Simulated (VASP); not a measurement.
Data:

```xyz
2
Lattice="3.7720 0.0000 0.0000 0.0000 3.7720 0.0000 0.0000 0.0000 3.7720" Properties=species:S:1:pos:R:3 pbc="T T T"
Gd     1.8860     1.8860     1.8860
Mg     0.0000     0.0000     0.0000
```

All values below come from PBEsol GGA, VASP's PBE PAW potentials (set 64) (plane waves; VASP). Settings: 300 eV cut-off, 12×12×12 Γ-centred mesh, Gaussian smearing of 0.10 eV, potentials Gd Mg.

The run has a spin-polarised start.

**Question.** What does the run give for the cell moment, energy per atom (σ→0), band gap (on the k-mesh) with the smallest direct gap where there is one?

**Answer.** 
The band gap (on the k-mesh) comes out as none (metal, semimetal or under 0.01 eV) and the cell moment comes out as 7.55 μB. The energy per atom (σ→0) is -6.936 eV/atom.

**Question.** Give the moment on each site (PAW-sphere projection).

**Answer.** 
```tsv
site	moment (μB)
Gd1	6.95
Mg2	0.00
```

Only differences to runs with the same potentials and settings are physical.

The structure comes from a computed database's GdMg entry (Pm-3m); how it stands against other phases isn't given here. The cell was not relaxed at this level.
